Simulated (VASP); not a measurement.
Here is a VASP 6.6.1 calculation.

POSCAR

```
ScBr2
1.0
    3.4989704529      0.0000000000      0.0000000000
   -1.7494852264      3.0301972993      0.0000000000
    0.0000000000      0.0000000000     19.4439000000
Sc Br
1 2
Direct
    0.0000000000      0.0000000000      0.5000000000
    0.3333333333      0.6666666667      0.5885597664
    0.3333333333      0.6666666667      0.4114402336
```

INCAR.step1

```
SYSTEM = ScBr2
  PREC = Accurate
  ENCUT = 520
  ISMEAR = -1
  SIGMA = 0.03
  LREAL = .FALSE.
  LASPH = .TRUE.
  NELM = 100
  LDIPOL = .TRUE.
  IDIPOL = 3
  DIPOL = 0.5 0.5 0.500
  NBANDS = 20
  GGA = PE
  ALGO = Normal
  EDIFF = 1E-4
  LWAVE = .TRUE.
  LCHARG = .FALSE.
```

The input INCAR.step2:

```
SYSTEM = ScBr2
  PREC = Accurate
  ENCUT = 520
  EDIFF = 1E-7
  ISMEAR = -1
  SIGMA = 0.03
  LREAL = .FALSE.
  LASPH = .TRUE.
  NELM = 100
  ALGO = Normal
  ISIF = 2
  LWAVE = .FALSE.
  LCHARG = .FALSE.
  LDIPOL = .TRUE.
  IDIPOL = 3
  DIPOL = 0.5 0.5 0.500
  METAGGA = R2SCAN
  LMIXTAU = .TRUE.
  NBANDS = 20
  ISTART = 1
```

File KPOINTS:

```
regular mesh
0
G
  12 12 1
  0 0 0
```

Potentials or basis: VASP PAW PBE potentials, release 64 (Sc_sv, Br).

The run is started by

```bash
$ cat potpaw_PBE.64/Sc_sv/POTCAR potpaw_PBE.64/Br/POTCAR > POTCAR
$ cp INCAR.step1 INCAR
$ mpirun -np 1 vasp_std > vasp.out
$ cp INCAR.step2 INCAR
$ mpirun -np 1 vasp_std > vasp.out
```

**Question.** What does it give for the largest force?

**Answer.** 0.508 eV/Å.

**Question.** What does it give for the band gap on the k mesh?

**Answer.** None (metal or under the smearing width).

Forces in eV/Å, atoms in the order of the input:
```
Sc   0.000  0.000  0.000
Br   0.000  0.000  0.508
Br   0.000  0.000 -0.508
```

Caveat: the PAW data sets were made with another functional, which shifts forces and pressure a little; an odd number of electrons without spin polarisation forces a metal; a magnetic or distorted state may lie lower.

The r2SCAN single point behind this (3 atoms in its input) needed 25 min (wall time) on one MPI rank of AMD EPYC 7R43 (Zen 3). The host was shared, so the time is rough.
